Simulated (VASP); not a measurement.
# InSb (F-43m): a series in biaxial strain in the (110) plane

Wanted: the response of InSb to biaxial strain in the (110) plane, as a table, with a fit that predicts a row left out.

Main program and level: VASP 6.6.1; PBEsol; plane waves and PAW (In_d, Sb), in the first sound run; inputs show where later runs differ.

**1. The starting structure**

The structure is cubic, space group F-43m (No. 216). The conventional cell has a = 6.479 Å, b = 6.479 Å, c = 6.479 Å, α = 90.00°, β = 90.00°, γ = 90.00°. Nearest to In lie 4 Sb at 2.81 Å. Nearest to Sb lie 4 In at 2.81 Å. Farther neighbours are not listed.

**2. Relax the crystal, PBEsol**

The series starts from the cell that this level prefers, so that zero strain is near zero stress.

This step took 2 runs in a row; the last is shown.

Level: PBEsol; plane waves and PAW (In_d, Sb).

The input, INCAR:

```
SYSTEM = InSb
PREC = Accurate
ENCUT = 450
EDIFF = 1E-07
NELM = 120
ISMEAR = 0
SIGMA = 0.02
LREAL = .FALSE.
ALGO = Normal
GGA = PS
NBANDS = 15
LASPH = .TRUE.
LORBIT = 11
LWAVE = .FALSE.
LCHARG = .FALSE.
KPAR = 16
IBRION = 2
NSW = 40
ISIF = 3
EDIFFG = -0.005
POTIM = 0.4
```

The input, POSCAR:

```
InSb
1.0
    0.0000000000      3.2608859934      3.2608859934
    3.2608859934      0.0000000000      3.2608859934
    3.2608859934      3.2608859934      0.0000000000
In Sb
1 1
Direct
    0.0000000000      0.0000000000      0.0000000000
    0.2500000000      0.2500000000      0.2500000000
```

The input, KPOINTS:

```
Automatic mesh
0
Gamma
8 8 8
0 0 0
```

The projector-augmented-wave data sets are In_d and Sb (PBE family, release 64).

Launch:

```
$ mpirun -np 16 vasp_std
```

What it wrote:

```text
[banner, memory and clock lines left out]
running   16 mpi-ranks, on    1 nodes
[...]
|                                                                             |
|           W    W    AA    RRRRR   N    N  II  N    N   GGGG   !!!           |
|           W    W   A  A   R    R  NN   N  II  NN   N  G    G  !!!           |
|           W    W  A    A  R    R  N N  N  II  N N  N  G       !!!           |
|           W WW W  AAAAAA  RRRRR   N  N N  II  N  N N  G  GGG   !            |
|           WW  WW  A    A  R   R   N   NN  II  N   NN  G    G                |
|           W    W  A    A  R    R  N    N  II  N    N   GGGG   !!!           |
|                                                                             |
|     For optimal performance we recommend to set                             |
|       NCORE = 2 up to number-of-cores-per-socket                            |
|     NCORE specifies how many cores store one orbital (NPAR=cpu/NCORE).      |
|     This setting can greatly improve the performance of VASP for DFT.       |
[...]
|     You enforced a specific xc type in the INCAR file but a different       |
|     [... a line on the potential file left out ...]
|     I HOPE YOU KNOW WHAT YOU ARE DOING!                                     |
|                                                                             |

 LDA part: xc-table for (Slater+PW92), standard interpolation
 POSCAR, INCAR and KPOINTS ok, starting setup
[...]
entering main loop
       N       E                     dE             d eps       ncg     rms          rms(c)
DAV:   1     0.109302008111E+03    0.10930E+03   -0.73916E+03   870   0.106E+03
DAV:   2    -0.525982122318E+00   -0.10983E+03   -0.10683E+03   919   0.277E+02
DAV:   3    -0.763874222156E+01   -0.71128E+01   -0.70817E+01  1108   0.755E+01
DAV:   4    -0.782722606831E+01   -0.18848E+00   -0.18838E+00  1080   0.143E+01
[...]
DAV:  11    -0.769585218201E+01   -0.21064E-04   -0.36290E-05   975   0.516E-02    0.226E-02
DAV:  12    -0.769585279603E+01   -0.61402E-06   -0.13049E-06  1070   0.963E-03    0.597E-03
DAV:  13    -0.769585275110E+01    0.44934E-07   -0.60731E-07  1024   0.604E-03
   1 F= -.76958528E+01 E0= -.76958226E+01  d E =-.769585E+01
[...]
reached required accuracy - stopping structural energy minimisation
```

It took 9.6 s on 16 MPI ranks of AMD EPYC 7R43, shared host; peak memory 2.6 GiB.

The logs omit lines about the potential files and the build; timing stands in the text.

From OUTCAR (step 2):

```text
  Total       -0.0015933     -0.0015933     -0.0015933      0.0000000      0.0000000     -0.0000000
  in kB       -0.0368096     -0.0368096     -0.0368096      0.0000000      0.0000000     -0.0000000
  external PRESSURE =      -0.0368096 kB  Pullay stress =       0.0000000 kB

 POSITION                                       TOTAL-FORCE (eV/Angst)
 -----------------------------------------------------------------------------------
      0.00000      0.00000      0.00000         0.000000      0.000000      0.000000
      1.63044      1.63044      1.63044        -0.000000     -0.000000     -0.000000
 -----------------------------------------------------------------------------------
    total drift:                               -0.000000     -0.000000     -0.000000

  FREE ENERGIE OF THE ION-ELECTRON SYSTEM (eV)
  ---------------------------------------------------
  free  energy   TOTEN  =        -7.6958527511 eV

  energy  without entropy=       -7.6957924924  energy(sigma->0) =       -7.69582262

 reached required accuracy - stopping structural energy minimisation

[... 3 further parts left out ...]
[key lines of the parts left out:]
E-fermi :   4.7638
```

This run gave:

| Property | Result |
| --- | --- |
| energy(sigma→0) of the program | -7.6958 eV |
| stress, compression positive | 0.00 along [110], 0.00 across it (mean), GPa |
| volume | 69.348 Å³ |
| ionic steps | 1 |

**3. Strain along the normal, PBEsol**

One member in full: the plane is strained by -1 %, and the strain along the normal is moved by secant steps until the normal stress is under 0.012 GPa or five steps are spent; the atoms relax at each step.

This step took 3 runs, each at a new trial strain with the atoms of the one before; the last is shown.

Level: PBEsol; plane waves and PAW (In_d, Sb); cell typed or built by script.

Changes to INCAR since step 2:

```diff
@@ -15,7 +15,7 @@
 LCHARG = .FALSE.
-KPAR = 16
-IBRION = 2
-NSW = 40
-ISIF = 3
-EDIFFG = -0.005
-POTIM = 0.4
+KPAR = 4
+IBRION = 1
+NSW = 25
+ISIF = 2
+EDIFFG = -0.004
+POTIM = 0.3
```

The input, POSCAR:

```
InSb
1.0
    0.0287084040      3.2569855380      3.2282771330
    3.2569855380      0.0287084040      3.2282771330
    3.2856939420      3.2856939420      0.0000000000
In Sb
1 1
Direct
    0.0015963102      0.0015963102      0.9984036898
    0.2484036898      0.2484036898      0.2515963102
```

KPOINTS is that of step 2.

Launch:

```
$ mpirun -np 4 vasp_std
```

What it wrote:

```text
[banner, memory and clock lines left out]
running    4 mpi-ranks, on    1 nodes
[...]
[... a notice as in an earlier step ...]

 LDA part: xc-table for (Slater+PW92), standard interpolation
 POSCAR, INCAR and KPOINTS ok, starting setup
[...]
entering main loop
       N       E                     dE             d eps       ncg     rms          rms(c)
DAV:   1     0.108178396787E+03    0.10818E+03   -0.73699E+03  2850   0.108E+03
DAV:   2    -0.953547998006E+00   -0.10913E+03   -0.10606E+03  3179   0.276E+02
DAV:   3    -0.764438730091E+01   -0.66908E+01   -0.66535E+01  3592   0.740E+01
DAV:   4    -0.782796174672E+01   -0.18357E+00   -0.18352E+00  3614   0.143E+01
[...]
DAV:  11    -0.769235546428E+01   -0.20571E-04   -0.36156E-05  3291   0.527E-02    0.226E-02
DAV:  12    -0.769235607541E+01   -0.61113E-06   -0.13340E-06  3756   0.101E-02    0.586E-03
DAV:  13    -0.769235598174E+01    0.93668E-07   -0.59972E-07  3438   0.629E-03
   1 F= -.76923560E+01 E0= -.76923381E+01  d E =-.769236E+01
 BRION: g(F)=  0.255E-07 g(S)=  0.000E+00
 reached required accuracy - stopping structural energy minimisation
```

The job ended after 27 s (4 MPI ranks; peak memory 0.84 GiB).

From OUTCAR (step 3):

```text
  Total        0.1987217      0.1987217      0.3027686     -0.1983515      0.0000000      0.0000000
  in kB        4.6489748      4.6489748      7.0830882     -4.6403128      0.0000000      0.0000000
  external PRESSURE =       5.4603459 kB  Pullay stress =       0.0000000 kB

 POSITION                                       TOTAL-FORCE (eV/Angst)
 -----------------------------------------------------------------------------------
      3.28569      3.28569      0.01031         0.000000      0.000000     -0.000663
      1.64285      1.64285      1.60383        -0.000000     -0.000000      0.000663
 -----------------------------------------------------------------------------------
    total drift:                               -0.000000     -0.000000     -0.000922

  FREE ENERGIE OF THE ION-ELECTRON SYSTEM (eV)
  ---------------------------------------------------
  free  energy   TOTEN  =        -7.6923559817 eV

  energy  without entropy=       -7.6923202040  energy(sigma->0) =       -7.69233809

[... 1 part as in an earlier step ...]

[... 3 further parts left out ...]
[key lines of the parts left out:]
E-fermi :   4.9280
```

Read from the output:

```
energy(sigma→0) of the program : -7.6923 eV
stress, compression positive   : 0.00 along [110], 0.82 across it (mean), GPa
ionic steps                    : 1
```

**4. Band edges, HSE06**

Short lines in KPOINTS_OPT sample the zone centre along and across the axis, for masses, and the other valleys.

Level: HSE06; plane waves and PAW (In_d, Sb); cell typed or built by script.

The input, INCAR:

```
SYSTEM = InSb
PREC = Accurate
ENCUT = 450
EDIFF = 1E-06
NELM = 100
ISMEAR = 0
SIGMA = 0.02
LREAL = .FALSE.
ALGO = Normal
LHFCALC = .TRUE.
AEXX = 0.25
GGA = PE
HFSCREEN = 0.2
LASPH = .TRUE.
NBANDS = 14
PRECFOCK = Fast
LWAVE = .FALSE.
LCHARG = .FALSE.
KPAR = 4
```

POSCAR is that of step 3.

The input, KPOINTS:

```
Automatic mesh
0
Gamma
4 4 4
0 0 0
```

The input, KPOINTS_OPT:

```
Line mode
6
Line-mode
Reciprocal
  0.00000000   0.00000000   0.00000000
  0.01848852   0.01848852   0.03697705

  0.00000000   0.00000000   0.00000000
 -0.01816544   0.01816544   0.00000000

  0.31000000   0.31000000   0.00000000
  0.50000000   0.50000000   0.00000000

  0.00000000   0.31000000   0.31000000
  0.00000000   0.50000000   0.50000000

  0.45000000   0.45000000   0.45000000
  0.50000000   0.50000000   0.50000000

  0.45000000   0.00000000   0.00000000
  0.50000000   0.00000000   0.00000000

  0.42500000   0.42500000   0.00000000
  0.42522845   0.45091827   0.02614672

  0.50000000   0.50000000   0.50000000
  0.48183456   0.51816544   0.50000000
```

Launch:

```
$ mpirun -np 4 vasp_std
```

What it wrote:

```text
[banner, memory and clock lines left out]
running    4 mpi-ranks, on    1 nodes
[...]
LDA part: xc-table for (Slater+PW92), standard interpolation
 found WAVECAR, reading the header
 POSCAR, INCAR and KPOINTS ok, starting setup
[...]
reading WAVECAR
 the WAVECAR file was read successfully
 initial charge from wavefunction
 entering main loop
       N       E                     dE             d eps       ncg     rms          rms(c)
DAV:   1    -0.834657856807E+01   -0.83466E+01   -0.22474E+00   612   0.142E+01    0.185E+01
DAV:   2    -0.836630107395E+01   -0.19723E-01   -0.64093E-02   598   0.221E+00    0.123E+01
DAV:   3    -0.836451547328E+01    0.17856E-02   -0.58997E-03   790   0.985E-01    0.777E+00
DAV:   4    -0.836374633964E+01    0.76913E-03   -0.49261E-04   644   0.294E-01    0.465E+00
[...]
DAV:  11    -0.836346444647E+01   -0.13589E-05   -0.33605E-07   384   0.463E-03    0.122E-01
DAV:  12    -0.836346548413E+01   -0.10377E-05   -0.14690E-07   360   0.322E-03    0.720E-02
DAV:  13    -0.836346624003E+01   -0.75590E-06   -0.75688E-08   270   0.227E-03
   1 F= -.83634662E+01 E0= -.83634662E+01  d E =-.811743E-21
 Start KPOINTS_OPT (optional k-point list driver)
k-point batch [1-18\48]
       N       E                     dE             ncg
DAV:   1     0.710502324020E+03   -0.25177E+04      504
DAV:   2    -0.176927353829E+04   -0.24798E+04      504
DAV:   3    -0.195545955332E+04   -0.18619E+03      648
DAV:   4    -0.196507662394E+04   -0.96171E+01      582
DAV:   5    -0.196535381051E+04   -0.27719E+00      760
DAV:   6    -0.196535749345E+04   -0.36829E-02      642
DAV:   7    -0.196535760707E+04   -0.11362E-03      732
DAV:   8    -0.196535760855E+04   -0.14741E-05      480
DAV:   9    -0.196535760869E+04   -0.14082E-06      402
[...]
k-point batch [37-48\48]
       N       E                     dE             ncg
DAV:   1     0.311101202098E+04   -0.52402E+04      342
DAV:   2     0.149124833444E+04   -0.16198E+04      342
DAV:   3     0.137636699500E+04   -0.11488E+03      444
DAV:   4     0.137279267583E+04   -0.35743E+01      452
DAV:   5     0.137262662019E+04   -0.16606E+00      548
DAV:   6     0.137262174214E+04   -0.48780E-02      466
DAV:   7     0.137262163605E+04   -0.10609E-03      524
DAV:   8     0.137262163425E+04   -0.18001E-05      360
DAV:   9     0.137262163416E+04   -0.95511E-07      354
```

Elapsed: 14 min, on 4 MPI ranks; peak memory 1.1 GiB.

Parts of OUTCAR (step 4):

```text
  LATTYP: Found a body centered orthorhombic cell.
 ALAT       =     4.5654733060
 B/A-ratio  =     1.0177855883
 C/A-ratio  =     1.4142135619

 Subroutine GETGRP returns: Found  4 space group operations
 (whereof  4 operations were pure point group operations)

The static configuration has the point symmetry C_2v.

 Found     18 irreducible k-points:

   k-points           NKPTS =     18   k-points in BZ     NKDIM =     64   number of bands    NBANDS=     14

   dimension x,y,z NGX =    32 NGY =   32 NGZ =   32
   dimension x,y,z NGXF=    64 NGYF=   64 NGZF=   64

   ENCUT  =  450.0 eV  33.07 Ry    5.75 a.u.   7.93  7.93  8.04*2*pi/ulx,y,z

   NELECT =      18.0000    total number of electrons

  exchange ACFDT corr.  =         0.00000000  see jH, gK, PRB 81, 115126

 E-fermi :   4.8122

 k-point     1 :       0.0000    0.0000    0.0000
  band No.  band energies     occupation
    ...
      5     -11.6636      2.00000
      6      -7.0331      2.00000
      7       4.5532      2.00000
      8       4.6597      2.00000
      9       4.6859      2.00000
     10       5.1616      0.00000
     11       8.2387      0.00000
     12       8.2905      0.00000
     13       8.3730      0.00000
     14      11.2442      0.00000

 k-point     2 :       0.2500    0.0000    0.0000
  band No.  band energies     occupation
    ...
      5     -11.6639      2.00000
      6      -6.4343      2.00000
      7       0.8928      2.00000
      8       3.9186      2.00000
      9       4.0342      2.00000
     10       6.1039      0.00000
     11       9.0238      0.00000
     12       9.0885      0.00000
     13      10.2014      0.00000
     14      12.3670      0.00000

 POSITION                                       TOTAL-FORCE (eV/Angst)
 -----------------------------------------------------------------------------------
      3.28569      3.28569      0.01031        -0.000000     -0.000000     -0.019928
      1.64285      1.64285      1.60383         0.000000      0.000000      0.019928
 -----------------------------------------------------------------------------------
    total drift:                               -0.000001     -0.000001     -0.000707

  FREE ENERGIE OF THE ION-ELECTRON SYSTEM (eV)
  ---------------------------------------------------
  free  energy   TOTEN  =        -8.3634662400 eV

  energy  without entropy=       -8.3634662400  energy(sigma->0) =       -8.36346624

[... 1 part as in an earlier step ...]

[... 7 further parts left out ...]
```

Numbers from this step:

* energy(sigma→0) of the program: -8.3635 eV

**5. The whole series**

Hybrid runs start from orbitals of a short PBEsol run, not shown.

The other members went through these steps as far as the tables show, with the same cutoff and, step by step, the same mesh; 41 runs are not shown. The session took 10 core hours (wall time by ranks) on a shared machine.

```tsv
in-plane strain (%)	strain along the normal (%)	in-plane stress, tension positive (GPa)	energy above the unstrained row (meV/atom)
-2.000	1.561	-1.661	7.116
-1.500	1.155	-1.238	3.974
-1.000	0.761	-0.819	1.742
-0.500	0.393	-0.400	0.419
0	0.000	0.004	0.000
0.500	-0.394	0.387	0.388
1.000	-0.729	0.790	1.648
1.500	-1.045	1.191	3.789
2.000	-1.348	1.582	6.791
```

Slopes at zero strain, from cubics through all rows: strain ratio -0.756, stress over strain 80 GPa.

Band edges at HSE06, counted from the valence-band top at Γ, with one row partly withheld:

```tsv
in-plane strain (%)	gap (eV)	conduction band at Γ (eV)	Δ or X valley along z (eV)	Δ or X valley along x (eV)	L valley along [111] (eV)	L valley along [-111] (eV)	second valence level below the top (eV)	third valence level below the top (eV)
-2.000	0.488	0.488	1.484	1.733	1.274	0.931	0.067	0.272
-1.500	0.484	0.484	1.594	1.759	1.247	0.995	0.045	0.201
-1.000	0.476	0.476	1.689	1.783	1.218	1.055	0.026	0.133
-0.500	?	?	1.764	1.805	1.190	1.109	0.012	0.067
0	0.449	0.449	1.826	1.826	1.162	1.162	0.000	0.000
0.500	0.365	0.365	1.805	1.778	1.066	1.145	0.060	0.069
1.000	0.282	0.282	1.773	1.737	0.978	1.126	0.116	0.127
1.500	0.201	0.201	1.731	1.698	0.894	1.105	0.173	0.181
2.000	0.120	0.120	1.672	1.659	0.811	1.081	0.233	0.234
```

Conduction masses, in electron masses:

```tsv
in-plane strain (%)	conduction mass at Γ, across it	L [111] mass, longitudinal	L [111] mass, transverse along [1-10]
-2.000	0.034	1.737	0.101
-1.500	0.032	1.711	0.101
-1.000	0.030	1.685	0.100
-0.500	0.028	1.680	0.100
0	0.027	1.653	0.099
0.500	0.026	1.619	0.098
1.000	0.024	1.624	0.098
1.500	0.023	1.603	0.097
2.000	0.022	1.602	0.097
```

**6. A fit to the known rows**

The quantity to fit is the conduction level at Γ above the mean of the three top valence levels at HSE06: 0.601, 0.566, 0.529, 0.449, 0.408, 0.363, 0.319, 0.276 eV in the rows shown.

Fitting a parabola to the 8 known rows (e: strain in %) gives E = − 0.002641 e² − 0.08184 e + 0.4487 in eV; the residuals are 9.8e-4 eV r.m.s.

At e = -0.5 this predicts 0.4890 eV.

**7. Checking the prediction**

The calculation gives 0.4881 eV, so the prediction is 0.0009 eV too high, within twice the residual of the fit.

**8. Summary of results**

* ratio of normal to in-plane strain: -0.756
* biaxial modulus: 80 GPa
* gap of the unstrained cell, HSE06: 0.45 eV
* slope at zero strain of the conduction level at Γ above the mean of the three top valence levels, HSE06: -82 meV per %
* error of the predicted row: 0.9 meV

As a check, the curvature of the energy gives 79 GPa for the same modulus (energy per volume = M × strain²), 1 % from the slope of the stress. At HSE06 the lowest conduction valley is Γ throughout, and the gap runs between 0.12 and 0.49 eV. The gap at PBEsol is under 0.05 eV in some or all rows and is left out; the elastic columns come from such cells and can be uneven. Hole masses are left out throughout, since the top bands are degenerate or cross in many series; of conduction masses, those of the Γ, L and (for Si and Ge under (001) strain) Δ valleys are kept where they change by under an eighth between rows. HSE06 ran on a coarser mesh than the semilocal levels. Spin-orbit coupling is left out at HSE06, so the valence splittings there lack it. Δ or X levels are the lowest on their line, refined by a parabola unless they lie at X; the gap is read from all points sampled and can differ from the lowest valley by some meV, or by tens of meV where strain moves the valence top off Γ. Temperature, zero-point motion and excitons are left out.

[Lines on the potential files, build, host, timing and source positions are cut from VASP's logs without a mark.]

[Logs are printed without paths, hosts, clocks, repeated set-up lines and the standing remarks that a program may print on its own settings, such as how far it seeks lower states.]

[Hosts, paths, dates, database ids (printed as entryN), source tags and the programs' standing remarks are cut or masked in the printed files.]

[In band tables of VASP the shares of atoms and orbitals are scaled to a sum of 1 inside the atoms' spheres.]
